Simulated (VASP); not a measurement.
# SrIr2: structure and properties in VASP, part 2 of 6

What structure and properties does rev-vdW-DF2 give SrIr2, and how near are they to the measured ones? The start is a cell from a database of measured crystal structures.

VASP 6.6.1; rev-vdW-DF2; plane waves and PAW (Sr_sv, Ir).

Still holding for the runs below: The k-mesh is coarse for a metal.

So far. Step 2 (Relaxing cell and atoms (rev-vdW-DF2)): It ends with forces that vanish by symmetry and a pressure of 0.02 GPa. The volume lies +0.3 % from that of the database's start.

The database entry behind the starting cell differs from later determinations by our own check (an axis about 1.2 % short against later determinations), so it need not match the best structure at ambient conditions.

## Step 3: Single point with fields (rev-vdW-DF2)

A single point on the relaxed cell gives a clean self-consistent state, with density, ELF and potential written out.

File INCAR:

```
SYSTEM = SrIr2
PREC = Accurate
ENCUT = 400
EDIFF = 1E-06
NELM = 100
ISMEAR = 1
SIGMA = 0.2
LREAL = .FALSE.
ALGO = Normal
GGA = MK
AGGAC = 0
LUSE_VDW = .TRUE.
PARAM1 = 0.1234
PARAM2 = 0.711357
ZAB_VDW = -1.8867
LASPH = .TRUE.
NBANDS = 34
LORBIT = 11
LWAVE = .FALSE.
LCHARG = .TRUE.
ISIF = 2
LELF = .TRUE.
LVHAR = .TRUE.
```

File POSCAR:

```
SrIr2
1.0
    0.0000000000      3.8534166013      3.8534166013
    3.8534166013      0.0000000000      3.8534166013
    3.8534166013      3.8534166013      0.0000000000
Sr Ir
2 4
Direct
    0.0000000000      0.0000000000      0.0000000000
    0.2500000000      0.2500000000      0.2500000000
    0.6250000000      0.6250000000      0.6250000000
    0.1250000000      0.6250000000      0.6250000000
    0.6250000000      0.6250000000      0.1250000000
    0.6250000000      0.1250000000      0.6250000000
```

File KPOINTS:

```
Automatic mesh
0
Gamma
5 5 5
0 0 0
```

PAW data sets: Sr_sv and Ir (PBE family, release 64).

Launch:

```console
$ mpirun -np 4 vasp_std
```

Log:

```text
[banner, memory and clock lines left out]
running    4 mpi-ranks, on    1 nodes
 distrk:  each k-point on    4 cores,    1 groups
 distr:  one band on    1 cores,    4 groups

 POSCAR found type information on POSCAR SrIr
 POSCAR found :  2 types and       6 ions
 [... a notice as in an earlier step ...]

 [... a notice as in an earlier step ...]

 LDA part: xc-table for (Slater+PW92), standard interpolation
|                                                                             |
|           W    W    AA    RRRRR   N    N  II  N    N   GGGG   !!!           |
|           W    W   A  A   R    R  NN   N  II  NN   N  G    G  !!!           |
|           W    W  A    A  R    R  N N  N  II  N N  N  G       !!!           |
|           W WW W  AAAAAA  RRRRR   N  N N  II  N  N N  G  GGG   !            |
|           WW  WW  A    A  R   R   N   NN  II  N   NN  G    G                |
|           W    W  A    A  R    R  N    N  II  N    N   GGGG   !!!           |
|                                                                             |
|     The number of bands has been changed from the values supplied in        |
|     The orbitals not found in the WAVECAR file will be initialized with     |
|     random numbers, which is usually adequate. For correlated               |
|     calculations, however, you should redo the groundstate calculation.     |
|     I found NBANDS = 34. Now, NBANDS = 36.                                  |
|                                                                             |

 POSCAR, INCAR and KPOINTS ok, starting setup
 FFT: planning ... GRIDC
 FFT: planning ... GRID_SOFT
 FFT: planning ... GRID
 WAVECAR not read
 entering main loop
       N       E                     dE             d eps       ncg     rms          rms(c)
DAV:   1     0.486516198001E+03    0.48652E+03   -0.22111E+04   720   0.124E+03
DAV:   2     0.107130984928E+02   -0.47580E+03   -0.45826E+03   720   0.409E+02
DAV:   3    -0.290381230716E+02   -0.39751E+02   -0.37750E+02  1084   0.101E+02
DAV:   4    -0.318381820919E+02   -0.28001E+01   -0.27811E+01  1136   0.251E+01
DAV:   5    -0.318967036582E+02   -0.58522E-01   -0.58480E-01  1028   0.278E+00    0.579E+01
DAV:   6    -0.286496504457E+02    0.32471E+01   -0.22527E+01  1056   0.279E+01    0.131E+01
DAV:   7    -0.283293493133E+02    0.32030E+00   -0.22223E+00  1036   0.902E+00    0.115E+01
DAV:   8    -0.282492179382E+02    0.80131E-01   -0.21523E-01   948   0.249E+00    0.284E+00
DAV:   9    -0.282448884059E+02    0.43295E-02   -0.31096E-02  1132   0.117E+00    0.788E-01
DAV:  10    -0.282446966429E+02    0.19176E-03   -0.32180E-03  1016   0.313E-01    0.103E-01
DAV:  11    -0.282447315623E+02   -0.34919E-04   -0.11400E-04   920   0.658E-02    0.705E-02
DAV:  12    -0.282447332214E+02   -0.16591E-05   -0.23829E-05  1068   0.248E-02    0.554E-03
DAV:  13    -0.282447334115E+02   -0.19007E-06   -0.73241E-07   460   0.626E-03
   1 F= -.28244733E+02 E0= -.28241913E+02  d E =-.846243E-02
```

The job ended after 23 s (4 MPI ranks of Intel Xeon 6975P-C (Granite Rapids), shared host; peak memory 1 GiB; 88 s of CPU time).

Parts of OUTCAR (step 3):

```text
  LATTYP: Found a face centered cubic cell.
 ALAT       =     7.7068332026

 Found     10 irreducible k-points:

   k-points           NKPTS =     10   k-points in BZ     NKDIM =     10   number of bands    NBANDS=     36

   ENCUT  =  400.0 eV  29.40 Ry    5.42 a.u.   8.89  8.89  8.89*2*pi/ulx,y,z

   NELECT =      56.0000    total number of electrons

 E-fermi :   5.9127

 k-point     1 :       0.0000    0.0000    0.0000
  band No.  band energies     occupation
    ...
     22       5.6545      2.06969
     23       5.6545      2.06969
     24       5.6545      2.06969
     25       5.7339      2.02061
     26       5.7339      2.02061
     27       6.8078     -0.00000
     28       6.8078     -0.00000
     29       7.2633     -0.00000
     30       7.3285     -0.00000
     31       7.3285     -0.00000
    ...

 k-point     2 :       0.2000    0.0000    0.0000
  band No.  band energies     occupation
    ...
     23       5.1749      2.00000
     24       5.6188      2.05799
     25       5.6752      2.07046
     26       5.6752      2.07046
     27       5.7640      1.94821
     28       6.3660     -0.00617
     29       6.3660     -0.00617
     30       7.3424     -0.00000
     31       7.6921     -0.00000
     32       7.6921     -0.00000
    ...

Total vdW correction in eV:      7.7892879

  Total        0.0043827      0.0043827      0.0043827     -0.0000000      0.0000000      0.0000000
  in kB        0.0613602      0.0613602      0.0613602     -0.0000000      0.0000000      0.0000000
  external PRESSURE =       0.0613602 kB  Pullay stress =       0.0000000 kB

  energy-cutoff  :      400.00
  volume of cell :      114.44
      direct lattice vectors                 reciprocal lattice vectors
     0.000000000  3.853416601  3.853416601    -0.129754982  0.129754982  0.129754982
     3.853416601  0.000000000  3.853416601     0.129754982 -0.129754982  0.129754982
     3.853416601  3.853416601  0.000000000     0.129754982  0.129754982 -0.129754982

 POSITION                                       TOTAL-FORCE (eV/Angst)
 -----------------------------------------------------------------------------------
      0.00000      0.00000      0.00000         0.000000      0.000000      0.000000
      1.92671      1.92671      1.92671        -0.000000     -0.000000     -0.000000
      4.81677      4.81677      4.81677         0.000000      0.000000      0.000000
      4.81677      2.89006      2.89006         0.000000      0.000000      0.000000
      2.89006      2.89006      4.81677         0.000000      0.000000      0.000000
      2.89006      4.81677      2.89006         0.000000      0.000000      0.000000
 -----------------------------------------------------------------------------------
    total drift:                                0.000000      0.000000      0.000000

  FREE ENERGIE OF THE ION-ELECTRON SYSTEM (eV)
  ---------------------------------------------------
  free  energy   TOTEN  =       -28.2447334115 eV

  energy  without entropy=      -28.2362709822  energy(sigma->0) =      -28.24191260

Total vdW correction in eV:      7.7892700

 total charge
# of ion       s       p       d       tot
------------------------------------------
    1        2.036   5.762   0.333   8.132
    2        2.036   5.762   0.333   8.132
    3        0.727   0.478   7.023   8.228
    4        0.727   0.478   7.023   8.228
    5        0.727   0.478   7.023   8.228
    6        0.727   0.478   7.023   8.228
--------------------------------------------------
tot          6.982  13.436  28.757  49.174

[... 4 parts as in an earlier step ...]

[... 6 further parts left out ...]
```

This step gave:

| Property | Result |
| --- | --- |
| SCF cycles | 13 |
| bands | 36 |
| Fermi energy | 5.913 eV |
| pressure | 0.006136 GPa |

Valence electrons inside each PAW sphere by angular momentum. Sphere charges, by row:

```csv
atom,s (e),p (e),d (e),tot (e)
Sr1,2.036,5.762,0.333,8.132
Sr2,2.036,5.762,0.333,8.132
Ir3,0.727,0.478,7.023,8.228
Ir4,0.727,0.478,7.023,8.228
Ir5,0.727,0.478,7.023,8.228
Ir6,0.727,0.478,7.023,8.228
```

Electrostatic potential energy in the ac plane of a cell with a along [110], b along [-110] and c along [001] of the cube at fractional y = 0.000, with atoms of Sr and Ir within 0.2 Å of it. With pseudopotentials it is smooth inside the atoms' cores, unlike the true potential.

Values in eV, 11 rows by 16 columns, each cell a mean:
```
  0   0   0   0   0   0   0   0   0   0   0   0   0   0   0   0
 -1   2  -2 -11 -13  -4   2   0  -1   2  -2 -11 -13  -4   2   0
  2   1  -7 -21 -24 -10   1   2   2   1  -7 -21 -24 -10   1   2
 -3  -1  -5 -15 -17  -7  -1  -2  -3  -1  -5 -15 -17  -7  -1  -2
-16  -7  -1  -2  -3  -1  -5 -15 -16  -7  -1  -2  -3  -1  -5 -15
-24 -10   1   2   2   1  -7 -21 -24 -10   1   2   2   1  -7 -21
-13  -4   2   0  -1   2  -2 -11 -13  -4   2   0  -1   2  -2 -11
  0   0   0   0   0   0   0   0   0   0   0   0   0   0   0   0
 -2 -20 -25  -6  -2 -21 -25  -5  -2 -20 -25  -6  -2 -21 -25  -5
 -8 -41 -45 -15  -9 -41 -45 -15  -8 -41 -45 -15  -9 -41 -45 -15
 -2 -22 -25  -5  -2 -21 -26  -6  -2 -22 -25  -5  -2 -21 -26  -6
```
Columns run along a (10.9 Å; values clipped at the 3rd and 97th percentile), rows up along c (7.7 Å), edges of the conventional cell, whose origin can differ from the input's. Atoms in or near the plane, at fractional coordinates: Sr at (0.00, 0.50), Sr at (0.50, 0.50), Sr at (0.25, 0.75), Sr at (0.75, 0.75), Ir at (0.13, 0.13), Ir at (0.63, 0.13), Ir at (0.38, 0.13), Ir at (0.88, 0.13).

Valence density in the ac plane of a cell with a along [110], b along [-110] and c along [001] of the cube at fractional y = 0.000, with atoms of Sr and Ir within 0.2 Å of it. It is the smooth field of the valence electrons, not physical close to the nuclei.

Values in e/Å³, 11 rows by 16 columns, each cell a mean:
```
0.3 0.3 0.3 0.2 0.2 0.2 0.3 0.3 0.3 0.3 0.3 0.2 0.2 0.2 0.3 0.3
0.4 0.2 0.2 1.0 1.2 0.3 0.2 0.3 0.4 0.2 0.2 1.0 1.2 0.3 0.2 0.3
0.2 0.1 0.5 2.6 3.0 0.8 0.1 0.2 0.2 0.1 0.5 2.6 3.0 0.8 0.1 0.2
0.2 0.1 0.3 1.5 1.8 0.4 0.1 0.2 0.2 0.1 0.3 1.5 1.8 0.4 0.1 0.2
1.8 0.4 0.1 0.2 0.2 0.1 0.2 1.5 1.8 0.4 0.1 0.2 0.2 0.1 0.2 1.5
3.0 0.8 0.1 0.2 0.2 0.1 0.5 2.6 3.0 0.8 0.1 0.2 0.2 0.1 0.5 2.6
1.2 0.3 0.2 0.3 0.3 0.2 0.2 1.0 1.2 0.3 0.2 0.3 0.3 0.2 0.2 1.0
0.2 0.2 0.3 0.3 0.3 0.3 0.3 0.2 0.2 0.2 0.3 0.3 0.3 0.3 0.3 0.2
0.4 1.1 1.1 0.5 0.4 1.0 1.2 0.5 0.4 1.1 1.1 0.5 0.4 1.0 1.2 0.5
0.6 1.8 2.1 0.8 0.6 1.8 2.1 0.8 0.6 1.8 2.1 0.8 0.6 1.8 2.1 0.8
0.4 1.0 1.2 0.5 0.4 1.1 1.2 0.5 0.4 1.0 1.2 0.5 0.4 1.1 1.2 0.5
```
Columns run along a (10.9 Å), rows up along c (7.7 Å), edges of the conventional cell, whose origin can differ from the input's. Atoms in or near the plane, at fractional coordinates: Sr at (0.00, 0.50), Sr at (0.50, 0.50), Sr at (0.25, 0.75), Sr at (0.75, 0.75), Ir at (0.13, 0.13), Ir at (0.63, 0.13), Ir at (0.38, 0.13), Ir at (0.88, 0.13).

ELF in the ac plane of a cell with a along [110], b along [-110] and c along [001] of the cube at fractional y = 0.000, with atoms of Sr and Ir within 0.2 Å of it. It is the smooth field of the valence electrons, not physical close to the nuclei.

Values, 11 rows by 16 columns, each cell a mean:
```
0.34 0.33 0.28 0.19 0.19 0.26 0.32 0.35 0.34 0.33 0.28 0.19 0.19 0.26 0.32 0.35
0.37 0.29 0.18 0.58 0.63 0.26 0.24 0.36 0.37 0.29 0.18 0.58 0.63 0.26 0.24 0.36
0.30 0.20 0.39 0.74 0.70 0.55 0.16 0.30 0.30 0.20 0.39 0.74 0.70 0.55 0.16 0.30
0.21 0.09 0.27 0.73 0.76 0.41 0.06 0.18 0.21 0.09 0.27 0.73 0.76 0.41 0.06 0.18
0.75 0.41 0.07 0.19 0.21 0.08 0.26 0.74 0.75 0.41 0.07 0.19 0.21 0.08 0.26 0.74
0.70 0.56 0.16 0.30 0.31 0.20 0.39 0.73 0.70 0.56 0.16 0.30 0.31 0.20 0.39 0.73
0.65 0.25 0.24 0.36 0.37 0.29 0.19 0.59 0.65 0.25 0.24 0.36 0.37 0.29 0.19 0.59
0.18 0.26 0.32 0.35 0.34 0.33 0.28 0.20 0.18 0.26 0.32 0.35 0.34 0.33 0.28 0.20
0.34 0.29 0.19 0.31 0.32 0.23 0.24 0.34 0.34 0.29 0.19 0.31 0.32 0.23 0.24 0.34
0.32 0.06 0.03 0.27 0.32 0.06 0.03 0.27 0.32 0.06 0.03 0.27 0.32 0.06 0.03 0.27
0.32 0.22 0.24 0.35 0.34 0.28 0.19 0.31 0.32 0.22 0.24 0.35 0.34 0.28 0.19 0.31
```
Columns run along a (10.9 Å), rows up along c (7.7 Å), edges of the conventional cell, whose origin can differ from the input's. Atoms in or near the plane, at fractional coordinates: Sr at (0.00, 0.50), Sr at (0.50, 0.50), Sr at (0.25, 0.75), Sr at (0.75, 0.75), Ir at (0.13, 0.13), Ir at (0.63, 0.13), Ir at (0.38, 0.13), Ir at (0.88, 0.13).

In this run the pressure is 0.01 GPa, small enough to go on.

[end of part 2 of 6]

[Lines on the potential files, build, host, timing and source positions are cut from VASP's logs without a mark.]

[Logs are printed without paths, hosts, clocks, repeated set-up lines and the standing remarks that a program may print on its own settings, such as how far it seeks lower states.]

[Hosts, paths, dates, database ids (printed as entryN), source tags and the programs' standing remarks are cut or masked in the printed files.]

[A measured line is paired with the nearest computed mode of its activity, which favours agreement.]

[In band tables of VASP the shares of atoms and orbitals are scaled to a sum of 1 inside the atoms' spheres.]
